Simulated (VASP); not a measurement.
Here is a VASP 6.6.1 calculation.

The input INCAR:

```
  PREC = Accurate
  ENCUT = 520
  EDIFF = 1E-6
  ISMEAR = 0
  SIGMA = 0.1
  LREAL = F
  LASPH = T
  NELM = 100
  ALGO = Normal
  ISIF = 2
  LWAVE = F
  LCHARG = T
  GGA = PS
  LELF = T
  LVHAR = T
  NBANDS = 8
```

File KPOINTS:

```
regular mesh
0
Gamma
  21 21 20
```

POSCAR

```
Li
1.0
    2.9364960755      0.0000000000      0.0000000000
   -1.4682480378      2.5430801994      0.0000000000
    0.0000000000      0.0000000000      2.7136058765
Li
1
Direct
    0.0000000000      0.0000000000      0.0000000000
```

Potentials or basis: VASP PAW PBE potentials, release 64 (Li_sv).

The run is started by

```bash
$ cat potpaw_PBE.64/Li_sv/POTCAR > POTCAR
$ mpirun -np 1 vasp_std > vasp.out
```

Problem. Predict the band gap on the k mesh.

Solution. None (metal or under the smearing width).

The PBEsol single point behind this took 16 s of wall time on one MPI rank of Intel Xeon 6975P-C (Granite Rapids). The host was shared with other jobs.
